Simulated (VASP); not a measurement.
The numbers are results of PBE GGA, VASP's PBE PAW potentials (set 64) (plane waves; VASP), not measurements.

Input for VASP

INCAR:
```
# general
SYSTEM  = HfO2
PREC    = Accurate
ENCUT   = 400
LREAL   = .False.
LASPH   = .True.

# electronic loop
EDIFF   = 1E-6
NELM    = 100
ALGO    = Normal
LMAXMIX = 6

# smearing
ISMEAR  = -1
SIGMA   = 0.02

# functional
GGA     = PE

# ions
ISIF    = 2

# output
LWAVE   = .False.
LCHARG  = .False.
```

POSCAR:
```
HfO2
3.5946170
  0.0000000000   0.7071067655   0.7071067655
  0.7071067655   0.0000000000   0.7071067655
  0.7071067655   0.7071067655   0.0000000000
Hf O
1 2
Cart
  0.0000000000   0.0000000000   0.0000000000
  0.3535533827   0.3535533827   0.3535533827
  1.0606601482   1.0606601482   1.0606601482
```

KPOINTS:
```
K-points
0
G
9 9 9
```

POTCAR, in this order: Hf_pv O (PBE.64 set). Program: vasp_std.

What VASP printed:

### OSZICAR
```
       N       E                     dE             d eps       ncg     rms          rms(c)
DAV:   1     0.849989639026E+02    0.84999E+02   -0.11222E+04  1058   0.119E+03
DAV:   2    -0.327961223389E+02   -0.11780E+03   -0.11241E+03  1309   0.288E+02
DAV:   3    -0.359731100139E+02   -0.31770E+01   -0.31744E+01  1302   0.486E+01
DAV:   4    -0.359902185898E+02   -0.17109E-01   -0.17107E-01  1379   0.388E+00
DAV:   5    -0.359903722969E+02   -0.15371E-03   -0.15370E-03  1239   0.320E-01    0.474E+01
DAV:   6    -0.304205022554E+02    0.55699E+01   -0.29091E+01  1176   0.375E+01    0.425E+01
DAV:   7    -0.303209962593E+02    0.99506E-01   -0.74481E-01  1316   0.788E+00    0.285E+01
DAV:   8    -0.302935840773E+02    0.27412E-01   -0.22987E-01  1358   0.490E+00    0.568E+00
DAV:   9    -0.302825816938E+02    0.11002E-01   -0.42335E-02  1232   0.181E+00    0.162E+00
DAV:  10    -0.302826549365E+02   -0.73243E-04   -0.46011E-03  1428   0.531E-01    0.312E-01
DAV:  11    -0.302826209639E+02    0.33973E-04   -0.30625E-04  1281   0.143E-01    0.211E-01
DAV:  12    -0.302826331702E+02   -0.12206E-04   -0.53641E-05  1380   0.552E-02    0.607E-02
DAV:  13    -0.302826340513E+02   -0.88115E-06   -0.20212E-06  1161   0.114E-02
   1 F= -.30282634E+02 E0= -.30282634E+02  d E =-.396979E-10
```

**OUTCAR**
```
------------------------ aborting loop because EDIFF is reached ----------------------------------------
  FORCE on cell =-STRESS in cart. coord.  units (eV):
  Direction    XX          YY          ZZ          XY          YZ          ZX
  --------------------------------------------------------------------------------------
  Total       -1.5841198     -1.5841198     -1.5841198      0.0000000      0.0000000      0.0000000
  in kB      -77.2779811    -77.2779811    -77.2779811      0.0000000      0.0000000      0.0000000
  external PRESSURE =     -77.2779811 kB  Pullay stress =       0.0000000 kB
  volume of cell :       32.84
      direct lattice vectors                 reciprocal lattice vectors
     0.000000000  2.541778000  2.541778000    -0.196712695  0.196712695  0.196712695
     2.541778000  0.000000000  2.541778000     0.196712695 -0.196712695  0.196712695
     2.541778000  2.541778000  0.000000000     0.196712695  0.196712695 -0.196712695
 POSITION                                       TOTAL-FORCE (eV/Angst)
 -----------------------------------------------------------------------------------
      0.00000      0.00000      0.00000         0.000000      0.000000      0.000000
      1.27089      1.27089      1.27089        -0.000000     -0.000000      0.000000
      3.81267      3.81267      3.81267        -0.000000      0.000000     -0.000000
 -----------------------------------------------------------------------------------
    total drift:                               -0.000000      0.000000      0.000000
  FREE ENERGIE OF THE ION-ELECTRON SYSTEM (eV)
  ---------------------------------------------------
  free  energy   TOTEN  =       -30.2826340513 eV

  energy  without entropy=      -30.2826340513  energy(sigma->0) =      -30.28263405
```
(Selected blocks of OUTCAR.)

**OUTCAR**
```
 val. band max:        4.1508900209   @ k =  -0.4444   0.4444   0.0000

 cond. band min:       8.0484806958   @ k =   0.4444   0.4444   0.0000


 Fermi energy:         4.5439386596

 k-point     1 :       0.0000    0.0000    0.0000
  band No.  band energies     occupation
      1     -25.5165      2.00000
      2     -25.5165      2.00000
      3     -25.5165      2.00000
      4     -14.4777      2.00000
      5     -11.4911      2.00000
      6      -1.0937      2.00000
      7      -1.0937      2.00000
      8      -1.0937      2.00000
      9       3.5958      2.00000
     10       3.5958      2.00000
     11       3.5958      2.00000
     12       8.0722      0.00000
     13       8.0722      0.00000
     14       9.9776      0.00000
     15      14.5324      0.00000

 k-point     2 :       0.1111    0.0000    0.0000
  band No.  band energies     occupation
      1     -25.5684      2.00000
      2     -25.5221      2.00000
      3     -25.5221      2.00000
      4     -14.3121      2.00000
      5     -11.6240      2.00000
      6      -0.9748      2.00000
      7      -0.9748      2.00000
      8      -0.7651      2.00000
      9       3.2334      2.00000
     10       3.3763      2.00000
     11       3.3763      2.00000
     12       8.3047      0.00000
     13       8.3047      0.00000
     14      10.4840      0.00000
     15      13.9721      0.00000

 k-point     3 :       0.2222    0.0000    0.0000
  band No.  band energies     occupation
      1     -25.6956      2.00000
      2     -25.5364      2.00000
      3     -25.5364      2.00000
      4     -13.9057      2.00000
      5     -11.9182      2.00000
      6      -0.6660      2.00000
      7      -0.6660      2.00000
      8       0.0411      2.00000
      9       2.4417      2.00000
     10       2.9148      2.00000
     11       2.9148      2.00000
     12       8.7092      0.00000
     13       8.7092      0.00000
     14      11.2131      0.00000
     15      13.3037      0.00000
...
```

At this cut-off the stress carries a Pulay error, which pulls relaxed volumes low. Unless said otherwise, spin-orbit coupling is left out, though it shifts the bands of the heavy elements here.

The structure is a typed HfO2 crystal (Fm-3m). The cell was not relaxed at this level.
